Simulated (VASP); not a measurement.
VASP runs on NiAl (CsCl type) share one base input (PBE GGA, plane waves, VASP's PBE PAW potentials (set 64)) and change the settings named in each case.

### KPOINTS
```
Automatic mesh
0
Gamma
11 11 11
0 0 0
```

### POSCAR
```
NiAl
1
    2.8630900000     0.0000000000     0.0000000000
    0.0000000000     2.9671610000     0.0000000000
    0.0000000000     0.0000000000     2.9642270000
Al Ni
1 1
Direct
  0.5000000000   0.5000000000   0.5000000000
  0.0091040000   0.0000000000   0.0000000000
```

**INCAR**
```
ALGO = Normal
EDIFF = 1E-6
ENCUT = 400
GGA = PE
ISIF = 2
ISMEAR = 1
LASPH = .TRUE.
LCHARG = .FALSE.
LMAXMIX = 4
LREAL = .FALSE.
LWAVE = .FALSE.
NELM = 100
PREC = Accurate
SIGMA = 0.1
SYSTEM = NiAl
```

POTCAR, in this order: Al Ni (PBE.64 set). Program: vasp_std.

| change | pressure (GPa) | electronic steps |
|---|---|---|
| base run | -5.70 | 13 |
| ALGO = Fast | -6.05 | 16 |
| ALGO = VeryFast | -5.66 | 20 |
| ALGO = All | -5.70 | 18 |
| ALGO = Damped | -5.62 | 25 |
| ALGO = Conjugate | -5.70 | 18 |

All six runs reach the same state, with total energies that agree to about 1E-6 eV. The differences in pressure are not an effect of ALGO on the material: they are what is left of the self-consistency error in the stress when the run stops at EDIFF = 1E-6, and a tighter EDIFF should shrink them.

Left out are runs that ran out of time, are held back, or changed the cell or the kind of run, fixed moments of cells without a moment, rows past the twelfth, gaps on odd meshes, pressures of charged cells and columns that move by less than the noise.

The compound is NiAl in the CsCl type structure. The cell was not relaxed at this level, it is distorted from the ideal structure. The run is not spin-polarised, so no magnetic state was tried. The electron count is odd and the run is not spin-polarised, which forces a metal.
